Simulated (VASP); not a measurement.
VASP input:

### POSCAR
```
SrTe
1
    0.0000000000     3.3966000000     3.3966000000
    3.3966000000     0.0000000000     3.3966000000
    3.3966000000     3.3966000000     0.0000000000
Sr Te
1 1
Direct
 -0.0103044221   0.0103044221   0.0250250250
  0.5000000000   0.5000000000   0.5000000000
```

KPOINTS:
```
Automatic mesh
0
Gamma
5 5 5
0 0 0
```

### INCAR
```
SYSTEM = SrTe
PREC = Accurate
ENCUT = 400
EDIFF = 1E-6
NELM = 100
ALGO = Normal
LREAL = .FALSE.
LASPH = .TRUE.
ISMEAR = 0
SIGMA = 0.05
GGA = PE
LMAXMIX = 4
LWAVE = .FALSE.
LCHARG = .FALSE.
ISIF = 2
IBRION = 2
NSW = 2
EDIFFG = -0.01
```

POTCAR, in this order: Sr_sv Te (PBE.64 set). Program: vasp_std.

The run wrote:

### standard output
```
 POSCAR found type information on POSCAR SrTe
 POSCAR found :  2 types and       2 ions
 Reading from existing POTCAR
 Reading from existing POTCAR
 LDA part: xc-table for (Slater+PW92), standard interpolation
 POSCAR, INCAR and KPOINTS ok, starting setup
 WAVECAR not read
 entering main loop
       N       E                     dE             d eps       ncg     rms          rms(c)
DAV:   1     0.615078412130E+02    0.61508E+02   -0.60017E+03   936   0.930E+02
DAV:   2    -0.423290845057E+01   -0.65741E+02   -0.61952E+02  1140   0.187E+02
DAV:   3    -0.818784395512E+01   -0.39549E+01   -0.39356E+01  1420   0.413E+01
DAV:   4    -0.834844597899E+01   -0.16060E+00   -0.16047E+00  1392   0.753E+00
DAV:   5    -0.835077182758E+01   -0.23258E-02   -0.23257E-02  1344   0.882E-01    0.138E+01
DAV:   6    -0.823596490803E+01    0.11481E+00   -0.22852E-01  1164   0.266E+00    0.832E+00
DAV:   7    -0.823993982062E+01   -0.39749E-02   -0.24824E-01  1280   0.313E+00    0.105E+00
DAV:   8    -0.823962989994E+01    0.30992E-03   -0.30626E-02  1156   0.866E-01    0.296E-01
DAV:   9    -0.823988243239E+01   -0.25253E-03   -0.10421E-03  1220   0.256E-01    0.101E-01
DAV:  10    -0.824012222746E+01   -0.23980E-03   -0.21516E-04  1176   0.100E-01    0.201E-02
DAV:  11    -0.824014924867E+01   -0.27021E-04   -0.29010E-05  1208   0.354E-02    0.336E-02
DAV:  12    -0.824015052363E+01   -0.12750E-05   -0.23784E-06  1232   0.930E-03    0.365E-03
DAV:  13    -0.824015075029E+01   -0.22666E-06   -0.53998E-07   860   0.448E-03
   1 F= -.82401508E+01 E0= -.82401508E+01  d E =-.824015E+01
 curvature:   0.00 expect dE= 0.000E+00 dE for cont linesearch  0.000E+00
 trial: gam= 0.00000 g(F)=  0.704E-02 g(S)=  0.000E+00 ort = 0.000E+00 (trialstep = 0.100E+01)
 search vector abs. value=  0.704E-02
 bond charge predicted
       N       E                     dE             d eps       ncg     rms          rms(c)
DAV:   1    -0.824576043078E+01   -0.56099E-02   -0.39967E-01   936   0.493E+00    0.309E-01
DAV:   2    -0.824647036608E+01   -0.70994E-03   -0.10855E-02  1212   0.893E-01    0.201E-01
DAV:   3    -0.824644946756E+01    0.20899E-04   -0.53447E-04  1468   0.125E-01    0.941E-02
DAV:   4    -0.824644540968E+01    0.40579E-05   -0.41429E-05  1212   0.459E-02    0.182E-02
DAV:   5    -0.824644686698E+01   -0.14573E-05   -0.67511E-06  1488   0.156E-02    0.967E-03
DAV:   6    -0.824644691040E+01   -0.43413E-07   -0.14134E-07   824   0.325E-03
   2 F= -.82464469E+01 E0= -.82464469E+01  d E =-.629616E-02
 ZBRENT: can't locate minimum, use default step
 trial-energy change:   -0.006296  1 .order   -0.006299   -0.007038   -0.005560
 step:   4.0000(harm=  4.7615)  dis= 0.04846  next Energy=    -8.256906 (dE=-0.168E-01)
```

File OUTCAR:
```
------------------------ aborting loop because EDIFF is reached ----------------------------------------
  FORCE on cell =-STRESS in cart. coord.  units (eV):
  Direction    XX          YY          ZZ          XY          YZ          ZX
  --------------------------------------------------------------------------------------
  Total       -0.3204586     -0.4384546     -0.4638823     -0.0117834      0.0000000      0.0000000
  in kB       -6.5511764     -8.9633841     -9.4832062     -0.2408895      0.0000000      0.0000000
  external PRESSURE =      -8.3325889 kB  Pullay stress =       0.0000000 kB
  volume of cell :       78.37
      direct lattice vectors                 reciprocal lattice vectors
     0.000000000  3.396600000  3.396600000    -0.147206030  0.147206030  0.147206030
     3.396600000  0.000000000  3.396600000     0.147206030 -0.147206030  0.147206030
     3.396600000  3.396600000  0.000000000     0.147206030  0.147206030 -0.147206030
 POSITION                                       TOTAL-FORCE (eV/Angst)
 -----------------------------------------------------------------------------------
      0.10789      3.44180      3.39660        -0.197529     -0.080682      0.000000
      3.40871      3.40140      3.39660         0.197529      0.080682      0.000000
 -----------------------------------------------------------------------------------
    total drift:                               -0.000211     -0.000112      0.000000
  FREE ENERGIE OF THE ION-ELECTRON SYSTEM (eV)
  ---------------------------------------------------
  free  energy   TOTEN  =        -8.2464469104 eV

  energy  without entropy=       -8.2464469104  energy(sigma->0) =       -8.24644691
```
(Selected blocks of OUTCAR.)

Task: Read the log: what went wrong, and how is it fixed?

Result: The cause: NSW is too small for the relaxation to finish. Convergence was not reached. Against the sound run, the energy per atom (σ→0) rises by 0.005 eV/atom; the pressure rises by 0.09 GPa; the largest force rises by 0.208 eV/Å; the band gap increases by 0.02 eV. To mend it, set NSW = 40.

The mended run (PBE GGA, plane waves, VASP's PBE PAW potentials (set 64)) converges, and its OSZICAR ends with
```
   4 F= -.82574202E+01 E0= -.82574202E+01  d E =-.172694E-01
```

The compound is SrTe in the rock salt structure. In the starting cell atoms are displaced from their ideal sites.
